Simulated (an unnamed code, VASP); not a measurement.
# SiF (F-SiSi-F chair, 1 layer) in two plane-wave programs

One calculation is typed for both programs; each brings its own data sets. How far apart do they land? Of the first pair: The structure shown is the start of the unnamed-code relaxation below; VASP solves that cell, so the two are compared at the walk's first step.

Program: the unnamed code. Level of theory: plane waves, with VASP 6.6.1 beside it; PBE. Results are calculated unless marked as measured.

## (1) The structure

The cell holds 4 atoms: 2 F and 2 Si. Its edges and angles: a = 3.663 Å, b = 3.663 Å, c = 21.100 Å, α = 90.0°, β = 90.0°, γ = 120.0°. Vacuum lies along c.

## (2) the unnamed code: relaxation, PBE

The unnamed code runs on its default PAW (the set named soft_2) files.

The two programs are compared at the cell with which this relaxation starts, whose forces are those of its first step.

The input, input.yaml:

```yaml
crystal:
  lattice:
    - [3.663, 0.0, 0.0]
    - [-1.8315, 3.1722510541, 0.0]
    - [0.0, 0.0, 21.1]
  atoms:
    - { symbol: F, position: [0.6666666667, 0.3333333333, 0.4028436019] }
    - { symbol: Si, position: [0.6666666667, 0.3333333333, 0.482464455] }
    - { symbol: Si, position: [0.3333333333, 0.6666666667, 0.517535545] }
    - { symbol: F, position: [0.3333333333, 0.6666666667, 0.5971563981] }
kpoints:
  mp_grid: { grid: [12, 12, 1] }
hamiltonian:
  xc: pbe
scf:
  occupations: { method: fermi_dirac, width: 0.05 }
  convergence: { dr2_threshold: 1.0e-08 }
efield:
  axis: 3
  dipole_correction: true
  ramp_position: 0.97
  ramp_width: 0.04
relax:
  f_tol: 0.01
  cell: { fix: [c, alpha, beta] }
output:
  write_potential: true
  write_density: true
  volumetric_format: npy
```

Command:

```
> dft run input.yaml --threads 4 --pin off --max-ram 8192MiB --backend cpu --events-out ev --progress --plain --runs-dir out
```

Numbers of over 12 decimals in the logs are rounded to 6 here.

What it wrote:

```text
Warning: relax.cell: scf.convergence.dr2_threshold = 1e-8 eV is looser than the 4e-10 eV advised for a relaxation that steers and ends on the stress (1e-10 eV for each atom of the cell: 4). What an SCF threshold leaves in a stress goes as its square root, and in the free energy as the threshold itself, and one threshold admits the most on a small cell: [figures from the program's tests cut] Set scf.convergence.dr2_threshold to 4e-10 eV or tighter. The threshold is an SCF's pass mark: one that does not reach it within its budget of iterations ends unconverged, or closes short of it on a stop that the run arms, and scf.convergence.dr2_threshold's page says what that costs each kind of run
Engine: dft, aarch64-unknown-linux-gnu
Pseudopotentials: kind: paw
Pseudopotential: F, paw, valence charge 7, recommended cutoff 420 eV (normal), F.paw
Pseudopotential: Si, paw, valence charge 4, recommended cutoff 420 eV (normal), Si.paw
Functional definition: PBE
  parameter kappa = 0.804
  parameter beta = 0.066725
  exchange = pbe_x(kappa = kappa, mu = beta*pi^2/3)
  correlation = pbe_c(beta = beta)
Crystal: 4 atoms, lattice volume = 245.181 Å³
Basis set: ecut = 420 eV, 4763 PW (Γ), exchange–correlation on 50×50×288 points (8 copies of the dense FFT grid, shifted against one another)
Bands: 15, of which v1, the nominal top of the filled ones, is band 11 counted from 1 (10 counted from 0)
Symmetry: 6 space group operations
k-points: 19 of 144 (time reversal used)
Non-local potential: F, projectors of the file, l = 0: 2, l = 1: 2, l = 2: 1
Non-local potential: Si, projectors of the file, l = 0: 2, l = 1: 2, l = 2: 2
PAW form: soft (Blöchl's): semilocal exchange-correlation on the pseudo side does not see the compensation charge
PAW one-centre angular grid: F, 110 points (default); XC on 64 Gauss nodes
PAW one-centre angular grid: Si, 110 points (default); XC on 64 Gauss nodes
Initial density: superposition of atomic densities (neutral atoms: chi_scale 0, normalization atom), corrected by the library's trained network
Initial wavefunctions: pseudopotential atomic-orbital guess
Functional: x = pbe(κ = 0.804, μ = 0.219515), c = pbe(β = 0.066725)
SCF iter   1: F=—  HF=-2889.117469 eV  |F-HF|=—  |Δ(HF+E_count)|=         —  Δρ=2.67e-3  dr2=2.02e-2  ethr=1.77e-3  p=0.000 e·Å  D=5.30e-5 V/Å  ΔV_dip=-0.00 eV  dr2_dipole=1.50e-8  V_vac-E_F(+/−)=6.24/6.24 eV  ⟨swp⟩=8.7  Hψ=2232  notcnv=0
efield: sawtooth ramp at fractional position 0.9700 (set: `efield.ramp_position`, or a place that a band, a saddle search or an elastic batch's reference lends), width 0.0400; the density the first Hamiltonian is built on has a dipole p = 0.000 e·Å; the dipole correction subtracts the counter field D = 5.30e-5 V/Å, which shifts the + side's vacuum level by -0.00 eV against the − side's; the planar-averaged density in the ramp window peaks in size at 1.0e-5 e/Å³
preconditioner: auto → none  [insulator: Δε(μ)=0.185 eV  Ē_g=9.768 eV  σ=0.050 eV  W_gap=0.71  n_scr=12 (ndim 8)  ℏωp=10.1 eV  f_vac=0.701  D(μ)=0.10/eV (n_scr^D=0)  ε∞_Penn≈2.1]
SCF iter   2: F=—  HF=-2889.113536 eV  |F-HF|=—  |Δ(HF+E_count)|=   3.93e-3  Δρ=1.09e-3  dr2=3.60e-3  ethr=9.19e-5  p=-0.000 e·Å  D=-2.14e-5 V/Å  ΔV_dip=0.00 eV  dr2_dipole=2.33e-8  V_vac-E_F(+/−)=6.47/6.47 eV  ⟨swp⟩=2.7  Hψ=649  notcnv=0
preconditioner: auto → LDOS  [insulator: Δε(μ)=0.154 eV  Ē_g=9.799 eV  σ=0.050 eV  W_gap=0.63  n_scr=12 (ndim 8)  ℏωp=10.1 eV  f_vac=0.702  D(μ)=0.12/eV (n_scr^D=2)  ε∞_Penn≈2.1  β→1.0]
SCF iter   3: F=—  HF=-2889.114507 eV  |F-HF|=—  |Δ(HF+E_count)|=   9.71e-4  Δρ=1.07e-3  dr2=1.72e-3  ethr=1.63e-5  p=0.000 e·Å  D=1.14e-4 V/Å  ΔV_dip=-0.00 eV  dr2_dipole=2.75e-7  V_vac-E_F(+/−)=6.65/6.66 eV  ⟨swp⟩=2.2  Hψ=527  notcnv=0
SCF iter   4: F=—  HF=-2889.114077 eV  |F-HF|=—  |Δ(HF+E_count)|=   4.31e-4  Δρ=2.11e-4  dr2=8.48e-5  ethr=7.82e-6  p=-0.000 e·Å  D=-2.84e-5 V/Å  ΔV_dip=0.00 eV  dr2_dipole=1.59e-8  V_vac-E_F(+/−)=6.66/6.65 eV  ⟨swp⟩=2.0  Hψ=477  notcnv=0
SCF iter   5: F=—  HF=-2889.113730 eV  |F-HF|=—  |Δ(HF+E_count)|=   3.47e-4  Δρ=3.21e-5  dr2=1.46e-6  ethr=3.85e-7  p=-0.000 e·Å  D=-2.65e-6 V/Å  ΔV_dip=0.00 eV  dr2_dipole=2.69e-12  V_vac-E_F(+/−)=6.67/6.67 eV  ⟨swp⟩=2.1  Hψ=462  notcnv=0
SCF iter   6: F=—  HF=-2889.113789 eV  |F-HF|=—  |Δ(HF+E_count)|=   5.92e-5  Δρ=4.30e-6  dr2=3.13e-8  ethr=6.65e-9  p=-0.000 e·Å  D=-3.66e-6 V/Å  ΔV_dip=0.00 eV  dr2_dipole=5.57e-10  V_vac-E_F(+/−)=6.67/6.67 eV  ⟨swp⟩=2.3  Hψ=527  notcnv=0
[...]
SCF iter   6: F=—  HF=-2889.590796 eV  |F-HF|=—  |Δ(HF+E_count)|=   1.48e-8  Δρ=1.90e-6  dr2=1.17e-8  ethr=4.55e-11  p=-0.000 e·Å  D=-7.43e-6 V/Å  ΔV_dip=0.00 eV  dr2_dipole=1.18e-9  V_vac-E_F(+/−)=6.08/6.08 eV  ⟨swp⟩=9.2  Hψ=1863  notcnv=0
SCF iter   7: F=-2889.590796 eV  HF=-2889.590796 eV  |F-HF|=3.23e-10  |Δ(HF+E_count)|=  8.54e-10  Δρ=7.69e-7  dr2=9.94e-10  ethr=4.55e-11  p=0.000 e·Å  D=3.12e-6 V/Å  ΔV_dip=-0.00 eV  dr2_dipole=5.37e-11  V_vac-E_F(+/−)=6.08/6.08 eV  ⟨swp⟩=8.7  Hψ=1765  notcnv=0
SCF 8 converged in 7 iterations: F = -2889.590796 eV  dr2 = 9.94e-10
relax step   8: F+E_penalty+E_count = -2889.59079551 eV  Δ(F+E_penalty+E_count) = +1.018e-3 eV  max|allowed force component| = 3.089e-3 eV/Å  Δτ_max = 0.0035 Å  P = -0.019 GPa  Ω = 287.635 Å³  energy of the carried Pulay correction = -5.608e-3 eV  fix = [c, alpha, beta]  reactions: c +0.000 GPa  (7 SCF iters, accepted)
iter 1 solved again at ethr=8.16e-7 eV; its pass at ethr=3.10e-3 eV (dr2=1.79e-4 eV) is discarded
SCF iter   1: F=—  HF=-2889.597005 eV  |F-HF|=—  |Δ(HF+E_count)|=         —  Δρ=1.52e-4  dr2=1.01e-5  ethr=8.16e-7  p=0.000 e·Å  D=3.12e-6 V/Å  ΔV_dip=-0.00 eV  dr2_dipole=5.48e-11  V_vac-E_F(+/−)=6.08/6.08 eV  ⟨swp⟩=3.1  Hψ=2925  notcnv=0
efield: sawtooth ramp at fractional position 0.9700 (set: `efield.ramp_position`, or a place that a band, a saddle search or an elastic batch's reference lends), width 0.0400; the density the first Hamiltonian is built on has a dipole p = 0.000 e·Å; the dipole correction subtracts the counter field D = 3.12e-6 V/Å, which shifts the + side's vacuum level by -0.00 eV against the − side's; the planar-averaged density in the ramp window peaks in size at 1.8e-6 e/Å³
preconditioner: auto → none  [insulator: Δε(μ)=0.684 eV  Ē_g=9.726 eV  σ=0.050 eV  W_gap=1.00  n_scr=10 (ndim 8)  ℏωp=9.3 eV  f_vac=0.720  D(μ)=0.00/eV (n_scr^D=0)  ε∞_Penn≈1.9]
SCF iter   2: F=—  HF=-2889.596859 eV  |F-HF|=—  |Δ(HF+E_count)|=   1.47e-4  Δρ=6.66e-5  dr2=4.73e-6  ethr=4.58e-8  p=-0.000 e·Å  D=-1.03e-6 V/Å  ΔV_dip=0.00 eV  dr2_dipole=6.79e-11  V_vac-E_F(+/−)=6.08/6.08 eV  ⟨swp⟩=2.1  Hψ=487  notcnv=0
SCF iter   3: F=—  HF=-2889.596979 eV  |F-HF|=—  |Δ(HF+E_count)|=   1.21e-4  Δρ=3.97e-5  dr2=9.80e-7  ethr=2.15e-8  p=0.000 e·Å  D=3.38e-6 V/Å  ΔV_dip=-0.00 eV  dr2_dipole=7.85e-11  V_vac-E_F(+/−)=6.07/6.07 eV  ⟨swp⟩=2.2  Hψ=468  notcnv=0
SCF iter   4: F=—  HF=-2889.597028 eV  |F-HF|=—  |Δ(HF+E_count)|=   4.83e-5  Δρ=3.39e-6  dr2=1.21e-8  ethr=4.46e-9  p=-0.000 e·Å  D=-1.03e-6 V/Å  ΔV_dip=0.00 eV  dr2_dipole=5.96e-11  V_vac-E_F(+/−)=6.07/6.07 eV  ⟨swp⟩=2.0  Hψ=478  notcnv=0
SCF iter   5: F=-2889.597030 eV  HF=-2889.597030 eV  |F-HF|=1.41e-7  |Δ(HF+E_count)|=   1.95e-6  Δρ=1.27e-6  dr2=4.83e-9  ethr=4.55e-11  p=0.000 e·Å  D=6.46e-6 V/Å  ΔV_dip=-0.00 eV  dr2_dipole=4.55e-10  V_vac-E_F(+/−)=6.07/6.07 eV  ⟨swp⟩=12.2  Hψ=2325  notcnv=0
SCF 9 converged in 5 iterations: F = -2889.597030 eV  dr2 = 4.83e-9
relax step   9: F+E_penalty+E_count = -2889.59702974 eV  Δ(F+E_penalty+E_count) = -6.234e-3 eV  max|allowed force component| = 1.932e-3 eV/Å  Δτ_max = 0.0000 Å  P = -0.005 GPa  Ω = 287.635 Å³  fix = [c, alpha, beta]  reactions: c -0.004 GPa  stress off target by 4.82e-3 GPa on what of the cell is left free  SCF on the basis re-selected at this cell (its energy is not comparable with the rows above)  (5 SCF iters)
basis re-selected at this cell: Δ(F+E_penalty+E_count) = -6.234e-3 eV, ΔP = +0.014 GPa vs the last step (what re-selecting the basis moved, of the pressure what is left beyond the Pulay correction that the steps carried, after the strain that the cell walked since its last selection, with what the two solves' SCF thresholds leave and, on support functions, any second-order correction that the steps lacked; it is no m [...]
WARN: The output density's exchange-correlation potential varies sharply where the density is thin. Do not read a vacuum level from v_tot or v_xc, or from such a field of the output density. On a cell that repeats whose density bears no net charge and no dipole along the vacuum's axis use v_es (v_loc + v_h of the components); under efield.dipole_correction with no amplitude use v_es + v_field, which holds any externa [...]
SCF converged after 5 iterations
Free energy (F): -2889.597030 eV
Harris-Foulkes:  -2889.597030 eV  (|F-HF|=1.41e-7)
Internal energy: -2889.597010 eV  (E = F + TS)
E sigma→0 (E₀):  -2889.597020 eV
Entropy (-TS):   -0.000020 eV (-0.005 meV/atom)
Fermi energy:    -3.643224 eV
Dipole field:    D = -0.000017 V/Å  (p = -0.000028 e·Å, saw-weighted, corrected)
Work function:   Φ+ = 6.0750 eV   Φ− = 6.0746 eV
Levels:          The Fermi level and band energies are counted from a zero that moves with the ramp; work functions are not
--- Per-component energies (eV) ---
  E_band       = -281.453995
  E_kinetic    = 494.773524
  E_local      = -7699.557451  (includes V_loc(G=0)·N_el)
  E_nonlocal   = 197.116816
  E_hartree    = 3579.923946
  E_xc         = -269.074649
  E_vxc        = -296.756743  (∫ρ·V_xc dr)
  E_paw        = -1426.365915  (= ΣΔE_a)
  E_vpaw       = -136.881817  (= ΣTr[D̂ρ^β])
  E_aug_tail   = 0.004126  (compensation charges beyond the density's cutoff)
  E_efield     = 0.000000  (sawtooth field / dipole correction)
  E_vefield    = 0.000081  (∫n·V_field dr)
  E_ewald      = 2233.582593
  E_smearing   = -0.000020  (= −TS)
  E_closure    = 0.000000  (closes the sum)
  Σ components = -2889.597030   (vs F -2889.597030, Δ=0.00e0)
--- Forces (eV/Å), atoms counted from 1 ---
  atom   1  F      0.00000000     0.00000000     0.00193344
  atom   2  Si     0.00000000     0.00000000    -0.00090084
  atom   3  Si     0.00000000    -0.00000000     0.00087568
  atom   4  F      0.00000000    -0.00000000    -0.00190190
  max |Σ_I F_I| component: 6.38e-6 eV/Å
--- Stress (GPa, compression-positive) ---
       -0.004820       0.000000      -0.000000
        0.000000      -0.004820      -0.000000
       -0.000000      -0.000000      -0.004400
  P = ⅓ Tr σ = -0.0047 GPa (-0.047 kbar)
--- Band table (eV; the first three rows and the last of 19) ---
  k-point 0: bands = [... 7 lower, -9.0128, -9.0128, -4.0081, -4.0081, -3.3242, -0.3486, -0.3010, -0.3010]
  k-point 1: bands = [... 7 lower, -9.0150, -9.0000, -4.5899, -4.1283, -3.0366, -0.4644, -0.0242, 0.1091]
  k-point 2: bands = [... 7 lower, -9.0222, -8.9657, -5.5410, -4.4002, -2.6816, -0.7920, 0.7114, 1.1475]
  k-point 18: bands = [... 7 lower, -9.2105, -8.2380, -8.2379, -6.4627, 0.4102, 0.4103, 2.2114, 2.2142]
--- Relaxed structure (7 steps of the walk, 7 accepted, 2 SCFs on fresh bases) ---
  F+E_penalty+E_count = -2889.59702974 eV   max|allowed force component| = 1.932e-3 eV/Å   (the final SCF, on the basis selected at the relaxed cell)
  cell:  # Å, volume = 287.6350 Å³
    - [3.967476, 0.0, 0]
    - [-1.983738, 3.435935, 0]
    - [0, 0, 21.1]
  atoms:
    - { symbol: F, position: [0.666667, 0.333333, 0.406267] }
    - { symbol: Si, position: [0.666667, 0.333333, 0.483403] }
    - { symbol: Si, position: [0.333333, 0.666667, 0.516597] }
    - { symbol: F, position: [0.333333, 0.666667, 0.593733] }
```

Wall time 17 s (4 threads of Arm Neoverse V1, shared host); peak memory 0.51 GiB.

## (3) VASP: single point, PBE, start cell, pair 1

The same cell, functional, mesh and smearing now go to VASP, with its own data sets.

Lines of VASP's logs that name or quote its potential files are left out.

The input, INCAR:

```
SYSTEM = SiF
PREC = Accurate
ENCUT = 520
EDIFF = 1E-06
NELM = 120
ISMEAR = -1
SIGMA = 0.05
LREAL = .FALSE.
ALGO = Normal
GGA = PE
NBANDS = 17
LORBIT = 11
LWAVE = .FALSE.
LCHARG = .FALSE.
ISIF = 2
LDIPOL = .TRUE.
IDIPOL = 3
DIPOL = 0.5 0.5 0.5
LVHAR = .TRUE.
LASPH = .TRUE.
GGA_COMPAT = .FALSE.
EFERMI = MIDGAP
NELMDL = -8
```

The input, POSCAR:

```
SiF
1.0
    3.6630000000      0.0000000000      0.0000000000
   -1.8315000000      3.1722510000      0.0000000000
    0.0000000000      0.0000000000     21.1000000000
F Si
2 2
Direct
    0.6666666667      0.3333333333      0.4028436019
    0.3333333334      0.6666666666      0.5971563981
    0.6666666667      0.3333333333      0.4824644550
    0.3333333334      0.6666666666      0.5175355450
```

The input, KPOINTS:

```
Automatic mesh
0
Gamma
12 12 1
0 0 0
```

PAW data sets: F and Si (PBE family, release 64).

Command:

```
> mpirun -np 1 vasp_std
```

What it wrote:

```text
[banner, memory and clock lines left out]
running    1 mpi-ranks, on    1 nodes
 distrk:  each k-point on    1 cores,    1 groups
 distr:  one band on    1 cores,    1 groups

 POSCAR found type information on POSCAR F Si
 POSCAR found :  2 types and       4 ions
 LDA part: xc-table for (Slater+PW92), standard interpolation
 POSCAR, INCAR and KPOINTS ok, starting setup
 FFT: planning ... GRIDC
 FFT: planning ... GRID_SOFT
 FFT: planning ... GRID
 WAVECAR not read
 entering main loop
       N       E                     dE             d eps       ncg     rms          rms(c)
DAV:   1     0.176984208087E+03    0.17698E+03   -0.85870E+03   694   0.954E+02
DAV:   2     0.173971887510E+01   -0.17524E+03   -0.16924E+03   895   0.219E+02
DAV:   3    -0.215630986938E+02   -0.23303E+02   -0.23191E+02   739   0.945E+01
DAV:   4    -0.219664385486E+02   -0.40334E+00   -0.40208E+00   906   0.137E+01
DAV:   5    -0.219710044839E+02   -0.45659E-02   -0.45597E-02   855   0.139E+00
DAV:   6    -0.219711231161E+02   -0.11863E-03   -0.11861E-03   917   0.204E-01
DAV:   7    -0.219711260107E+02   -0.28946E-05   -0.28950E-05   949   0.255E-02
DAV:   8    -0.219711260335E+02   -0.22786E-07   -0.21957E-07   787   0.229E-03    0.949E+00
DAV:   9    -0.208134081770E+02    0.11577E+01   -0.45099E+00   710   0.190E+01    0.560E+00
DAV:  10    -0.207614232447E+02    0.51985E-01   -0.25127E-01   764   0.417E+00    0.246E+00
DAV:  11    -0.207437737494E+02    0.17649E-01   -0.57451E-02   826   0.209E+00    0.644E-01
DAV:  12    -0.207461202234E+02   -0.23465E-02   -0.99583E-03   835   0.738E-01    0.141E-01
DAV:  13    -0.207470436518E+02   -0.92343E-03   -0.92771E-04   826   0.218E-01    0.999E-02
DAV:  14    -0.207476431605E+02   -0.59951E-03   -0.51087E-04   825   0.165E-01    0.177E-02
DAV:  15    -0.207477212838E+02   -0.78123E-04   -0.19305E-05   926   0.380E-02    0.112E-02
DAV:  16    -0.207479500457E+02   -0.22876E-03   -0.77993E-05   828   0.601E-02    0.100E-02
DAV:  17    -0.207480179839E+02   -0.67938E-04   -0.11421E-05   924   0.201E-02    0.547E-03
DAV:  18    -0.207481032895E+02   -0.85306E-04   -0.19574E-05   847   0.244E-02    0.349E-03
DAV:  19    -0.207481064920E+02   -0.32026E-05   -0.64922E-07   743   0.529E-03    0.298E-03
DAV:  20    -0.207481196101E+02   -0.13118E-04   -0.47208E-07   691   0.512E-03    0.888E-04
DAV:  21    -0.207481226176E+02   -0.30075E-05   -0.10937E-07   690   0.213E-03    0.893E-04
DAV:  22    -0.207481242966E+02   -0.16790E-05   -0.78563E-08   570   0.213E-03    0.635E-04
DAV:  23    -0.207481242841E+02    0.12448E-07   -0.75288E-09   633   0.699E-04
   1 F= -.20748124E+02 E0= -.20747549E+02  d E =-.115074E-02
```

(Part 1 of 2 ends here.)

[Lines on the potential files, build, host, timing and source positions are cut from VASP's logs without a mark.]

[Logs are printed without paths, hosts, clocks, repeated set-up lines and the standing remarks that a program may print on its own settings, such as how far it seeks lower states.]

[Hosts, paths, dates, database ids (printed as entryN), source tags and the programs' standing remarks are cut or masked in the printed files.]

[VASP runs that did not converge can be left out without a line of their own.]
